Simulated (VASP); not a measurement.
```
TiSe2
1.0
    1.79075    -3.10167     0.00000
    1.79075     3.10167     0.00000
    0.00000     0.00000     6.30011
Ti Se
1 2
Direct
  0.00000   0.00000   0.00000
  0.33333   0.66667   0.24390
  0.66667   0.33333   0.75610
```

Computed with SCAN meta-GGA, VASP's PBE PAW potentials (set 64) (plane waves; VASP 6.6.1). Run with 520 eV cut-off, 10×10×5 Γ-centred mesh, first-order Methfessel-Paxton smearing of 0.10 eV, potentials Ti_sv Se.

**Question.** The ions and cell shape at fixed volume are relaxed. What does this cell relax into?

**Answer.** 
```
TiSe2
1.0
    1.77804    -3.07965     0.00000
    1.77804     3.07965     0.00000
    0.00000     0.00000     6.39053
Ti Se
1 2
Direct
  0.00000   0.00000   0.00000
  0.33333   0.66667   0.23800
  0.66667   0.33333   0.76200
```
Space group P-3m1 (164), at a tolerance of 0.03 Å.

**Question.** How much energy does the relaxation gain?

**Answer.** The energy (σ→0) changes by -4.0 meV/atom, in 8 ionic steps.

```
step  E(σ→0) (eV)  max force (eV/Å)  pressure (GPa)  volume (Å³)
----  -----------  ----------------  --------------  -----------
1        -59.9959             0.297           -2.19        69.99
2        -60.0026             0.142           -1.51        69.99
3        -60.0042             0.061           -1.16        69.99
4        -60.0038             0.105           -0.45        69.99
5        -60.0046             0.005           -0.92        69.99
6        -60.0063             0.001           -0.75        69.99
7        -60.0078             0.004           -0.49        69.99
8        -60.0078             0.004           -0.41        69.99
```

The compound is TiSe2 in the 1T layered structure. This cell is one point of a volume scan, at 1.03 of the reference volume. Symmetry was kept, so distortions that lower it aren't found.
